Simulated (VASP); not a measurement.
Calculation: revPBE GGA, VASP's PBE PAW potentials (set 64) (plane waves; VASP 6.6.1).

VASP input:

**INCAR**
```
LCHARG=.FALSE.
SIGMA=0.05   ! width (eV)
ENCUT=520   ! plane-wave cut-off (eV)
EDIFFG=-0.01
ISMEAR=0   ! Gaussian
GGA=RE
IBRION=2   ! conjugate gradients
PREC=Accurate
EDIFF=1E-7
ISIF=4   ! ions and shape, fixed volume
SYSTEM=HfS2
LWAVE=.FALSE.
ALGO=Normal
NELM=100   ! most electronic steps
LASPH=.TRUE.   ! aspherical one-centre terms
NSW=30
LREAL=.FALSE.   ! projection in real space or not
LMAXMIX=6   ! l cut-off of mixed one-centre charges
```

File POSCAR:
```
HfS2
1
    1.8165901921    -3.1464262900     0.0000000000
    1.8165901921     3.1464262900     0.0000000000
    0.0000000000     0.0000000000     7.7330505813
Hf S
1 2
Direct
  0.0000000000   0.0000000000   0.0000000000
  0.3333330000   0.6666670000   0.1848363478
  0.6666670000   0.3333330000   0.8151636522
```

### KPOINTS
```
kpoints
0
G
7 7 3
```

POTCAR, in this order: Hf_pv S (PBE.64 set). Program: vasp_std.

Output

**OUTCAR**
```
 ion  position               nearest neighbor table
   1  0.000  0.000  0.000-   2 2.54   3 2.54   3 2.54   2 2.54   3 2.54   2 2.54
   2  0.333  0.667  0.185-   1 2.54   1 2.54   1 2.54
   3  0.667  0.333  0.815-   1 2.54   1 2.54   1 2.54
  LATTYP: Found a hexagonal cell.
 ALAT       =     3.6331801943
 C/A-ratio  =     2.1284522561
 Subroutine PRICEL returns:
 Original cell was already a primitive cell.
 Subroutine GETGRP returns: Found 12 space group operations
The static configuration has the point symmetry D_3d.
The dynamic configuration has the point symmetry D_3d.
 Subroutine INISYM returns: Found 12 space group operations
 Subroutine IBZKPT returns following result:
 Found     20 irreducible k-points:

 Following reciprocal coordinates:
            Coordinates               Weight
  0.000000  0.000000  0.000000      1.000000
  0.142857  0.000000  0.000000      6.000000
  0.285714  0.000000  0.000000      6.000000
  0.428571  0.000000  0.000000      6.000000
  0.142857  0.142857  0.000000      6.000000
  0.285714  0.142857  0.000000     12.000000
  0.428571  0.142857  0.000000      6.000000
  0.285714  0.285714  0.000000      6.000000
  0.000000  0.000000  0.333333      2.000000
  0.142857  0.000000  0.333333      6.000000
  0.000000  0.142857  0.333333      6.000000
  0.285714  0.000000  0.333333      6.000000
  0.000000  0.285714  0.333333      6.000000
  0.428571  0.000000  0.333333      6.000000
  0.000000  0.428571  0.333333      6.000000
  0.142857  0.142857  0.333333     12.000000
  0.285714  0.142857  0.333333     12.000000
 -0.142857  0.428571  0.333333     12.000000
  0.428571  0.142857  0.333333     12.000000
  0.285714  0.285714  0.333333     12.000000
   k-points           NKPTS =     20   k-points in BZ     NKDIM =     20   number of bands    NBANDS=     15
   number of dos      NEDOS =    301   number of ions     NIONS =      3
   total plane-waves  NPLWV =  47040
   dimension x,y,z NGX =    28 NGY =   28 NGZ =   60
   dimension x,y,z NGXF=    56 NGYF=   56 NGZF=  120
   ions per type =               1   2
   PREC   = accura    normal or accurate (medium, high low for compatibility)
   ISTART =      0    job   : 0-new  1-cont  2-samecut
   ICHARG =      2    charge: 1-file 2-atom 10-const
   ISPIN  =      1    spin polarized calculation?
   LNONCOLLINEAR =      F non collinear calculations
   LSORBIT =      F    spin-orbit coupling
   INIWAV =      1    electr: 0-lowe 1-rand  2-diag
   ENCUT  =  520.0 eV  38.22 Ry    6.18 a.u.   6.76  6.76 14.38*2*pi/ulx,y,z
   NELM   =    100;   NELMIN=  2; NELMDL= -5     # of ELM steps
   EDIFF  = 0.1E-06   stopping-criterion for ELM
   LREAL  =      F    real-space projection
   NLSPLINE    = F    spline interpolate recip. space projectors
   LMAXMIX     =    6 max onsite mixed and CHGCAR
   VOSKOWN=      0    Vosko Wilk Nusair interpolation
   EDIFFG = -.1E-01   stopping-criterion for IOM
   NSW    =     30    number of steps for IOM
   NBLOCK =      1;   KBLOCK =     30    inner block; outer block
   IBRION =      2    ionic relax: 0-MD 1-quasi-New 2-CG
   NFREE  =      1    steps in history (QN), initial steepest desc. (CG)
   ISIF   =      4    stress and relaxation
   ISYM   =      2    0-nonsym 1-usesym 2-fastsym
   TEIN   =    0.0    initial temperature
   TEBEG  =    0.0;   TEEND  =   0.0 temperature during run
   SMASS  =  -3.00    Nose mass-parameter (am)
   PSTRESS=    0.0 pullay stress
   NELECT =      22.0000    total number of electrons
   EFERMI =   0.00;   METHOD = LEGACY
   ISMEAR =     0;   SIGMA  =   0.05  broadening in eV -4-tet -1-fermi 0-gaus
   IALGO  =     38    algorithm
   LDIAG  =      T    sub-space diagonalisation (order eigenvalues)
   IMIX   =      4    mixing-type and parameters
...
```

File OSZICAR:
```
       N       E                     dE             d eps       ncg     rms          rms(c)
DAV:   1     0.104977901491E+03    0.10498E+03   -0.11042E+04   608   0.127E+03
DAV:   2    -0.163378232937E+02   -0.12132E+03   -0.11731E+03   748   0.250E+02
DAV:   3    -0.238046513901E+02   -0.74668E+01   -0.74462E+01   859   0.582E+01
DAV:   4    -0.239177825980E+02   -0.11313E+00   -0.11308E+00   825   0.798E+00
DAV:   5    -0.239210849318E+02   -0.33023E-02   -0.33020E-02   882   0.125E+00    0.499E+01
DAV:   6    -0.221878689468E+02    0.17332E+01   -0.55773E+00   705   0.120E+01    0.372E+01
DAV:   7    -0.221813817089E+02    0.64872E-02   -0.21656E+00   768   0.915E+00    0.396E+00
DAV:   8    -0.220904940416E+02    0.90888E-01   -0.46254E-01   684   0.415E+00    0.203E+00
DAV:   9    -0.220893599063E+02    0.11341E-02   -0.34142E-02   948   0.125E+00    0.106E+00
DAV:  10    -0.220892013887E+02    0.15852E-03   -0.39096E-03   799   0.347E-01    0.387E-01
DAV:  11    -0.220891291320E+02    0.72257E-04   -0.11622E-03   833   0.210E-01    0.247E-01
DAV:  12    -0.220890842529E+02    0.44879E-04   -0.96587E-05   834   0.717E-02    0.172E-01
DAV:  13    -0.220890672714E+02    0.16982E-04   -0.34046E-05   817   0.410E-02    0.228E-02
DAV:  14    -0.220890609783E+02    0.62930E-05   -0.76292E-06   852   0.218E-02    0.114E-02
DAV:  15    -0.220890608219E+02    0.15639E-06   -0.31969E-07   781   0.470E-03    0.433E-03
DAV:  16    -0.220890608568E+02   -0.34879E-07   -0.10963E-07   708   0.250E-03
   1 F= -.22089061E+02 E0= -.22089061E+02  d E =-.220891E+02
       N       E                     dE             d eps       ncg     rms          rms(c)
DAV:   1    -0.220991291729E+02   -0.10068E-01   -0.91684E-01   600   0.521E+00    0.122E+00
DAV:   2    -0.221006977182E+02   -0.15685E-02   -0.43468E-02   670   0.135E+00    0.697E-01
DAV:   3    -0.221002236343E+02    0.47408E-03   -0.20665E-03   817   0.297E-01    0.251E-01
DAV:   4    -0.221001199633E+02    0.10367E-03   -0.41072E-04   803   0.116E-01    0.970E-02
DAV:   5    -0.221000912756E+02    0.28688E-04   -0.48398E-05   782   0.407E-02    0.278E-02
DAV:   6    -0.221000809552E+02    0.10320E-04   -0.87913E-06   873   0.195E-02    0.167E-02
DAV:   7    -0.221000786872E+02    0.22679E-05   -0.32342E-06   860   0.104E-02    0.921E-03
DAV:   8    -0.221000781093E+02    0.57799E-06   -0.78113E-07   845   0.522E-03    0.137E-03
DAV:   9    -0.221000778960E+02    0.21321E-06   -0.32225E-07   821   0.353E-03    0.120E-03
DAV:  10    -0.221000779154E+02   -0.19364E-07   -0.28877E-08   573   0.125E-03
   2 F= -.22100078E+02 E0= -.22100078E+02  d E =-.110171E-01
       N       E                     dE             d eps       ncg     rms          rms(c)
DAV:   1    -0.221027283986E+02   -0.26505E-02   -0.12937E+00   600   0.619E+00    0.143E+00
DAV:   2    -0.221049540880E+02   -0.22257E-02   -0.61619E-02   628   0.160E+00    0.821E-01
DAV:   3    -0.221043234196E+02    0.63067E-03   -0.27619E-03   838   0.349E-01    0.295E-01
DAV:   4    -0.221041742053E+02    0.14921E-03   -0.57488E-04   775   0.137E-01    0.117E-01
DAV:   5    -0.221041361543E+02    0.38051E-04   -0.68271E-05   789   0.491E-02    0.338E-02
DAV:   6    -0.221041230646E+02    0.13090E-04   -0.12105E-05   866   0.232E-02    0.197E-02
DAV:   7    -0.221041201725E+02    0.28920E-05   -0.45058E-06   875   0.124E-02    0.114E-02
DAV:   8    -0.221041195371E+02    0.63547E-06   -0.89794E-07   831   0.570E-03    0.180E-03
DAV:   9    -0.221041192357E+02    0.30139E-06   -0.48182E-07   838   0.444E-03    0.138E-03
DAV:  10    -0.221041192628E+02   -0.27131E-07   -0.35040E-08   587   0.145E-03
   3 F= -.22104119E+02 E0= -.22104119E+02  d E =-.150584E-01
       N       E                     dE             d eps       ncg     rms          rms(c)
DAV:   1    -0.221185062431E+02   -0.14387E-01   -0.66024E-01   600   0.553E+00    0.933E-01
DAV:   2    -0.221099749304E+02    0.85313E-02   -0.31197E-02   761   0.125E+00    0.413E-01
DAV:   3    -0.221081533971E+02    0.18215E-02   -0.45711E-03   779   0.376E-01    0.199E-01
DAV:   4    -0.221075524705E+02    0.60093E-03   -0.72723E-04   826   0.161E-01    0.114E-01
DAV:   5    -0.221072394996E+02    0.31297E-03   -0.45488E-04   768   0.115E-01    0.470E-02
DAV:   6    -0.221071684371E+02    0.71062E-04   -0.64637E-05   866   0.484E-02    0.228E-02
DAV:   7    -0.221071497475E+02    0.18690E-04   -0.21337E-05   839   0.249E-02    0.122E-02
DAV:   8    -0.221071470691E+02    0.26785E-05   -0.45366E-06   852   0.143E-02    0.533E-03
DAV:   9    -0.221071471366E+02   -0.67545E-07   -0.27780E-07   777   0.482E-03
   4 F= -.22107147E+02 E0= -.22107147E+02  d E =-.302787E-02
       N       E                     dE             d eps       ncg     rms          rms(c)
DAV:   1    -0.221127230946E+02   -0.55760E-02   -0.29318E-01   600   0.369E+00    0.624E-01
DAV:   2    -0.221089336364E+02    0.37895E-02   -0.13800E-02   754   0.827E-01    0.277E-01
DAV:   3    -0.221081141441E+02    0.81949E-03   -0.20283E-03   780   0.249E-01    0.132E-01
DAV:   4    -0.221078557679E+02    0.25838E-03   -0.32173E-04   819   0.107E-01    0.758E-02
DAV:   5    -0.221077265779E+02    0.12919E-03   -0.19446E-04   761   0.756E-02    0.316E-02
DAV:   6    -0.221076996026E+02    0.26975E-04   -0.26595E-05   859   0.323E-02    0.154E-02
DAV:   7    -0.221076927859E+02    0.68168E-05   -0.88121E-06   825   0.166E-02    0.827E-03
DAV:   8    -0.221076918172E+02    0.96867E-06   -0.19871E-06   831   0.980E-03    0.329E-03
DAV:   9    -0.221076918927E+02   -0.75498E-07   -0.12379E-07   657   0.339E-03
   5 F= -.22107692E+02 E0= -.22107692E+02  d E =-.357263E-02
       N       E                     dE             d eps       ncg     rms          rms(c)
DAV:   1    -0.221077047840E+02   -0.12967E-04   -0.73995E-04   614   0.185E-01    0.316E-02
DAV:   2    -0.221076950754E+02    0.97087E-05   -0.35373E-05   761   0.415E-02    0.137E-02
DAV:   3    -0.221076932104E+02    0.18650E-05   -0.49858E-06   787   0.124E-02    0.665E-03
DAV:   4    -0.221076927296E+02    0.48078E-06   -0.79539E-07   789   0.526E-03    0.392E-03
DAV:   5    -0.221076924670E+02    0.26261E-06   -0.48119E-07   740   0.376E-03    0.158E-03
DAV:   6    -0.221076923761E+02    0.90898E-07   -0.51103E-08   531   0.157E-03
   6 F= -.22107692E+02 E0= -.22107692E+02  d E =-.357311E-02
       N       E                     dE             d eps       ncg     rms          rms(c)
DAV:   1    -0.221077121727E+02   -0.19706E-04   -0.52323E-03   614   0.390E-01    0.895E-02
DAV:   2    -0.221077242169E+02   -0.12044E-04   -0.24936E-04   628   0.101E-01    0.507E-02
DAV:   3    -0.221077225991E+02    0.16178E-05   -0.91779E-06   847   0.206E-02    0.201E-02
DAV:   4    -0.221077224638E+02    0.13524E-06   -0.23532E-06   754   0.857E-03    0.727E-03
DAV:   5    -0.221077225163E+02   -0.52499E-07   -0.22217E-07   655   0.302E-03
   7 F= -.22107723E+02 E0= -.22107723E+02  d E =-.301402E-04
```

OUTCAR:
```
------------------------ aborting loop because EDIFF is reached ----------------------------------------
  FORCE on cell =-STRESS in cart. coord.  units (eV):
  Direction    XX          YY          ZZ          XY          YZ          ZX
  --------------------------------------------------------------------------------------
  Total        0.0424440      0.0424440      0.0362760      0.0000000     -0.0000000      0.0000000
  in kB        0.7692579      0.7692578      0.6574678      0.0000000     -0.0000000      0.0000000
  external PRESSURE =       0.7319945 kB  Pullay stress =       0.0000000 kB
  volume of cell :       88.40
      direct lattice vectors                 reciprocal lattice vectors
     1.834447457 -3.177355945  0.000000000     0.272561636 -0.157363547  0.000000000
     1.834447457  3.177355945 -0.000000000     0.272561636  0.157363547 -0.000000000
    -0.000000000  0.000000000  7.583230054    -0.000000000  0.000000000  0.131869928
  FREE ENERGIE OF THE ION-ELECTRON SYSTEM (eV)
  ---------------------------------------------------
  free  energy   TOTEN  =       -22.1077225163 eV

  energy  without entropy=      -22.1077225163  energy(sigma->0) =      -22.10772252

 reached required accuracy - stopping structural energy minimisation
```
(Selected blocks of OUTCAR.)

### CONTCAR
```
HfS2
   1.00000000000000
     1.8344474571314593   -3.1773559448972626    0.0000000000000000
     1.8344474571314593    3.1773559448972626   -0.0000000000000000
    -0.0000000000000000    0.0000000000000000    7.5832300536340354
  Hf              S
     1     2
Direct
     0.0000000000000000    0.0000000000000000    0.0000000000000000
     0.3333330000000032    0.6666669999999968    0.1905490618460653
     0.6666669999999968    0.3333330000000032    0.8094509381539348
```

File OUTCAR:
```
 val. band max:        0.8903669514   @ k =   0.0000   0.0000   0.0000

 cond. band min:       2.3073967468   @ k =   0.0000   0.4286   0.3333


 Fermi energy:         1.1992726770

 k-point     1 :       0.0000    0.0000    0.0000
  band No.  band energies     occupation
      1     -29.8378      2.00000
      2     -29.7275      2.00000
      3     -29.7275      2.00000
      4     -11.7775      2.00000
      5     -10.4181      2.00000
      6      -3.0580      2.00000
      7      -1.6498      2.00000
      8      -1.6498      2.00000
      9       0.2732      2.00000
     10       0.8904      2.00000
     11       0.8904      2.00000
     12       3.0306      0.00000
     13       3.0306      0.00000
     14       3.7147      0.00000
     15       6.1700      0.00000

 k-point     2 :       0.1429    0.0000    0.0000
  band No.  band energies     occupation
      1     -29.8318      2.00000
      2     -29.7593      2.00000
      3     -29.7347      2.00000
      4     -11.5609      2.00000
      5     -10.4349      2.00000
      6      -2.8218      2.00000
      7      -1.9978      2.00000
      8      -1.5411      2.00000
      9      -0.2608      2.00000
     10       0.4488      2.00000
     11       0.5498      2.00000
     12       2.9804      0.00000
     13       3.6130      0.00000
     14       4.0932      0.00000
     15       5.9819      0.00000

 k-point     3 :       0.2857    0.0000    0.0000
  band No.  band energies     occupation
      1     -29.8309      2.00000
      2     -29.8173      2.00000
      3     -29.7508      2.00000
      4     -11.0440      2.00000
      5     -10.4547      2.00000
      6      -2.6946      2.00000
      7      -2.1868      2.00000
      8      -1.5528      2.00000
      9      -1.3826      2.00000
     10      -0.0490      2.00000
     11       0.3428      2.00000
     12       2.5904      0.00000
     13       4.4295      0.00000
     14       4.7113      0.00000
     15       6.3492      0.00000
...
```

Without a dispersion term in the relaxation, distances and binding between the weakly bound layers, chains or molecules are unreliable, and so is what depends on them. Unless said otherwise, spin-orbit coupling is left out, though it shifts the bands of the heavy elements here.

The compound is HfS2 in the 1T layered structure. This cell is one point of a volume scan, at 0.97 of the reference volume. Symmetry was kept, so distortions that lower it aren't found.
